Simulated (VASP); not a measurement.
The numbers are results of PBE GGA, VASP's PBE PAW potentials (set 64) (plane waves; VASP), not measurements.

VASP input:

### POSCAR
```
GaN
1
    0.0000000000     2.3019500000     2.3019500000
    2.3019500000     0.0000000000     2.3019500000
    2.3019500000     2.3019500000     0.0000000000
Ga N
1 1
Direct
  0.0000000000   0.0000000000   0.0000000000
  0.7500000000   0.7500000000   0.7500000000
```

INCAR:
```
ALGO = Normal
EDIFF = 1E-6
ENCUT = 400
GGA = PE
ISIF = 2
ISMEAR = 0
LASPH = .True.
LCHARG = .False.
LMAXMIX = 4
LREAL = .False.
LWAVE = .False.
NELM = 100
PREC = Accurate
SIGMA = 0.01
SYSTEM = GaN
```

### KPOINTS
```
Automatic mesh
0
Gamma
5 5 5
0 0 0
```

POTCAR, in this order: Ga_d N (PBE.64 set). Program: vasp_std.

What VASP printed:

### OSZICAR
```
       N       E                     dE             d eps       ncg     rms          rms(c)
DAV:   1     0.846293037362E+02    0.84629E+02   -0.84056E+03   260   0.213E+03
DAV:   2    -0.705904506402E+01   -0.91688E+02   -0.87187E+02   300   0.325E+02
DAV:   3    -0.139182150091E+02   -0.68592E+01   -0.68109E+01   305   0.844E+01
DAV:   4    -0.140181481670E+02   -0.99933E-01   -0.99911E-01   298   0.114E+01
DAV:   5    -0.140196652459E+02   -0.15171E-02   -0.15170E-02   300   0.129E+00    0.746E+00
DAV:   6    -0.121311919092E+02    0.18885E+01   -0.60215E+00   390   0.457E+01    0.281E+00
DAV:   7    -0.121329115974E+02   -0.17197E-02   -0.29522E-01   265   0.767E+00    0.181E+00
DAV:   8    -0.121293446359E+02    0.35670E-02   -0.76999E-02   280   0.399E+00    0.859E-01
DAV:   9    -0.121242672298E+02    0.50774E-02   -0.17829E-02   385   0.312E+00    0.231E-01
DAV:  10    -0.121246954865E+02   -0.42826E-03   -0.13538E-03   291   0.524E-01    0.888E-02
DAV:  11    -0.121246163750E+02    0.79112E-04   -0.29387E-04   370   0.338E-01    0.960E-03
DAV:  12    -0.121246214334E+02   -0.50584E-05   -0.27195E-05   290   0.750E-02    0.798E-03
DAV:  13    -0.121246212882E+02    0.14523E-06   -0.17535E-06   249   0.121E-02
   1 F= -.12124621E+02 E0= -.12124621E+02  d E =-.835256E-64
```

### OUTCAR
```
------------------------ aborting loop because EDIFF is reached ----------------------------------------
  FORCE on cell =-STRESS in cart. coord.  units (eV):
  Direction    XX          YY          ZZ          XY          YZ          ZX
  --------------------------------------------------------------------------------------
  Total       -1.3597510     -1.3597510     -1.3597510     -0.0000000     -0.0000000     -0.0000000
  in kB      -89.3001742    -89.3001742    -89.3001742     -0.0000000     -0.0000000     -0.0000000
  external PRESSURE =     -89.3001742 kB  Pullay stress =       0.0000000 kB
  volume of cell :       24.40
      direct lattice vectors                 reciprocal lattice vectors
     0.000000000  2.301950000  2.301950000    -0.217207150  0.217207150  0.217207150
     2.301950000  0.000000000  2.301950000     0.217207150 -0.217207150  0.217207150
     2.301950000  2.301950000  0.000000000     0.217207150  0.217207150 -0.217207150
  FREE ENERGIE OF THE ION-ELECTRON SYSTEM (eV)
  ---------------------------------------------------
  free  energy   TOTEN  =       -12.1246212882 eV

  energy  without entropy=      -12.1246212882  energy(sigma->0) =      -12.12462129
```
(Selected blocks of OUTCAR.)

At this cut-off the stress carries a Pulay error, which pulls relaxed volumes low.

The structure is zinc-blende GaN from a computed database's entry, with the cell scaled; how it stands against other phases isn't given here. The cell was not relaxed at this level and is stretched, which is the main reason for the large negative pressure. The k-mesh is coarse (spacing up to 0.47 per Å, 2π included), so the numbers may not be converged in it. The run is one of a series of settings (KPOINTS 5×5×5 Γ-centred mesh against the base run), some of them coarse on purpose.
